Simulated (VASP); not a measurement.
Calculation: PBE GGA, VASP's PBE PAW potentials (set 64) (plane waves; VASP 6.6.1).

A VASP calculation is set up with these files.

### POSCAR
```
AlFe
1
    2.8455100000     0.0000000000     0.0000000000
    0.0000000000     2.8455100000     0.0000000000
    0.0000000000     0.0000000000     2.8455100000
Al Fe
1 1
Direct
  0.0028710000  -0.0019520000   0.0025620000
  0.4971290000   0.5019520000   0.4974380000
```

### INCAR
```
SYSTEM = AlFe
PREC = Accurate
ENCUT = 300
EDIFF = 1E-6
NELM = 100
ALGO = Normal
LREAL = .FALSE.
LASPH = .TRUE.
ISMEAR = 0
SIGMA = 0.136
GGA = PE
LMAXMIX = 4
LWAVE = .FALSE.
LCHARG = .FALSE.
ISIF = 2
ISPIN = 2
LORBIT = 11
```

### KPOINTS
```
Automatic mesh
0
Gamma
6 6 6
0 0 0
```

POTCAR, in this order: Al Fe (PBE.64 set). Program: vasp_std. The INCAR's line for the spin-polarised start is left out here.

The resulting files:

### OUTCAR
```
 ion  position               nearest neighbor table
   1  0.003  0.998  0.003-   2 2.44   2 2.45   2 2.46   2 2.46   2 2.47   2 2.47   2 2.48   2 2.49
  LATTYP: Found a simple cubic cell.
 ALAT       =     2.8455100000
 Subroutine PRICEL returns:
 Original cell was already a primitive cell.
 Subroutine GETGRP returns: Found  1 space group operations
The static configuration has the point symmetry C_1 .
The dynamic configuration has the point symmetry C_1 .
The overall configuration has the point symmetry C_1 .
 Subroutine INISYM returns: Found  1 space group operations
 Subroutine IBZKPT returns following result:
 Found    112 irreducible k-points:

 Following reciprocal coordinates:
            Coordinates               Weight
  0.000000  0.000000  0.000000      1.000000
  0.166667  0.000000  0.000000      2.000000
  0.000000  0.166667  0.000000      2.000000
  0.000000  0.000000  0.166667      2.000000
  0.333333  0.000000  0.000000      2.000000
  0.000000  0.333333  0.000000      2.000000
  0.000000  0.000000  0.333333      2.000000
  0.500000  0.000000  0.000000      1.000000
  0.000000  0.500000  0.000000      1.000000
  0.000000  0.000000  0.500000      1.000000
  0.166667  0.166667  0.000000      2.000000
  0.000000  0.166667  0.166667      2.000000
  0.166667  0.000000  0.166667      2.000000
 -0.166667  0.166667  0.000000      2.000000
 -0.166667  0.000000  0.166667      2.000000
  0.000000 -0.166667  0.166667      2.000000
  0.333333  0.166667  0.000000      2.000000
  0.000000  0.333333  0.166667      2.000000
  0.166667  0.000000  0.333333      2.000000
 -0.166667  0.333333  0.000000      2.000000
 -0.333333  0.000000  0.166667      2.000000
  0.000000  0.166667  0.333333      2.000000
  0.000000 -0.333333  0.166667      2.000000
 -0.166667  0.000000  0.333333      2.000000
  0.333333  0.000000  0.166667      2.000000
  0.000000 -0.166667  0.333333      2.000000
  0.333333 -0.166667  0.000000      2.000000
  0.166667  0.333333  0.000000      2.000000
  0.500000  0.166667  0.000000      2.000000
  0.000000  0.500000  0.166667      2.000000
  0.166667  0.000000  0.500000      2.000000
 -0.166667  0.500000  0.000000      2.000000
  0.500000  0.000000  0.166667      2.000000
  0.000000  0.166667  0.500000      2.000000
  0.333333  0.333333  0.000000      2.000000
  0.000000  0.333333  0.333333      2.000000
  0.333333  0.000000  0.333333      2.000000
 -0.333333  0.333333  0.000000      2.000000
 -0.333333  0.000000  0.333333      2.000000
  0.000000 -0.333333  0.333333      2.000000
   k-points           NKPTS =    112   k-points in BZ     NKDIM =    112   number of bands    NBANDS=     11
   number of dos      NEDOS =    301   number of ions     NIONS =      2
   total plane-waves  NPLWV =   4096
   dimension x,y,z NGX =    16 NGY =   16 NGZ =   16
   dimension x,y,z NGXF=    32 NGYF=   32 NGZF=   32
   ions per type =               1   1
   PREC   = accura    normal or accurate (medium, high low for compatibility)
   ISTART =      0    job   : 0-new  1-cont  2-samecut
   ICHARG =      2    charge: 1-file 2-atom 10-const
   ISPIN  =      2    spin polarized calculation?
   LNONCOLLINEAR =      F non collinear calculations
   LSORBIT =      F    spin-orbit coupling
   INIWAV =      1    electr: 0-lowe 1-rand  2-diag
   ENCUT  =  300.0 eV  22.05 Ry    4.70 a.u.   4.02  4.02  4.02*2*pi/ulx,y,z
   NELM   =    100;   NELMIN=  2; NELMDL= -5     # of ELM steps
   EDIFF  = 0.1E-05   stopping-criterion for ELM
   LREAL  =      F    real-space projection
   NLSPLINE    = F    spline interpolate recip. space projectors
   LMAXMIX     =    4 max onsite mixed and CHGCAR
...
```

OSZICAR:
```
       N       E                     dE             d eps       ncg     rms          rms(c)
DAV:   1     0.203785246493E+02    0.20379E+02   -0.32597E+03  5243   0.619E+02
DAV:   2    -0.129205967174E+02   -0.33299E+02   -0.30499E+02  5015   0.137E+02
DAV:   3    -0.136366165293E+02   -0.71602E+00   -0.70753E+00  5922   0.244E+01
DAV:   4    -0.136452920107E+02   -0.86755E-02   -0.86718E-02  5588   0.251E+00
DAV:   5    -0.136454872498E+02   -0.19524E-03   -0.19523E-03  5951   0.397E-01    0.153E+01
DAV:   6    -0.148599595220E+02   -0.12145E+01   -0.40275E+01  5756   0.901E+01    0.148E+01
DAV:   7    -0.126223124214E+02    0.22376E+01   -0.19726E+01  5912   0.565E+01    0.444E+00
DAV:   8    -0.126607652813E+02   -0.38453E-01   -0.36481E-01  5516   0.574E+00    0.188E+00
DAV:   9    -0.126553336270E+02    0.54317E-02   -0.35366E-02  6217   0.194E+00    0.124E+00
DAV:  10    -0.126516938658E+02    0.36398E-02   -0.26712E-03  5527   0.503E-01    0.411E-01
DAV:  11    -0.126520553614E+02   -0.36150E-03   -0.14651E-03  5678   0.460E-01    0.118E-01
DAV:  12    -0.126520566770E+02   -0.13156E-05   -0.53868E-05  6355   0.795E-02    0.627E-02
DAV:  13    -0.126520536072E+02    0.30698E-05   -0.47342E-06  5116   0.270E-02    0.242E-02
DAV:  14    -0.126520556093E+02   -0.20020E-05   -0.87929E-06  3918   0.319E-02    0.269E-03
DAV:  15    -0.126520558478E+02   -0.23855E-06   -0.29456E-07  2848   0.805E-03
   1 F= -.12652056E+02 E0= -.12643355E+02  d E =-.174021E-01  mag=     0.7091
```

### OUTCAR
```
------------------------ aborting loop because EDIFF is reached ----------------------------------------
  FORCE on cell =-STRESS in cart. coord.  units (eV):
  Direction    XX          YY          ZZ          XY          YZ          ZX
  --------------------------------------------------------------------------------------
  Total        0.8356142      0.8376713      0.8363851     -0.0045033     -0.0040250      0.0059027
  in kB       58.1080137     58.2510651     58.1616259     -0.3131582     -0.2798938      0.4104672
  external PRESSURE =      58.1735682 kB  Pullay stress =       0.0000000 kB
  volume of cell :       23.04
      direct lattice vectors                 reciprocal lattice vectors
     2.845510000  0.000000000  0.000000000     0.351430851  0.000000000  0.000000000
     0.000000000  2.845510000  0.000000000     0.000000000  0.351430851  0.000000000
     0.000000000  0.000000000  2.845510000     0.000000000  0.000000000  0.351430851
 POSITION                                       TOTAL-FORCE (eV/Angst)
 -----------------------------------------------------------------------------------
      0.00817      2.83996      0.00729        -0.145262      0.098806     -0.129648
      1.41459      1.42831      1.41546         0.145262     -0.098806      0.129648
 -----------------------------------------------------------------------------------
    total drift:                                0.000169     -0.000110      0.000146
  FREE ENERGIE OF THE ION-ELECTRON SYSTEM (eV)
  ---------------------------------------------------
  free  energy   TOTEN  =       -12.6520558478 eV

  energy  without entropy=      -12.6346537972  energy(sigma->0) =      -12.64335482

 total charge

# of ion       s       p       d       tot
------------------------------------------
    1        0.405   0.455   0.000   0.860
    2        0.446   0.532   6.490   7.468
--------------------------------------------------
tot          0.851   0.987   6.490   8.328

 magnetization (x)

# of ion       s       p       d       tot
------------------------------------------
    1       -0.008  -0.013   0.000  -0.020
    2       -0.001   0.011   0.726   0.736
--------------------------------------------------
tot         -0.009  -0.002   0.726   0.716
```
(Selected blocks of OUTCAR.)

At this cut-off the stress carries a Pulay error, which pulls relaxed volumes low.  The run has a spin-polarised start.

The structure comes from a computed database's AlFe entry (CsCl type, Pm-3m before the atoms were displaced); how it stands against other phases isn't given here. The cell was not relaxed at this level, atoms are displaced from their ideal sites. The k-mesh is coarse (spacing up to 0.37 per Å, 2π included), so the numbers may not be converged in it. The run is one of a series of settings (KPOINTS 6×6×6 Γ-centred mesh against the base run), some of them coarse on purpose.
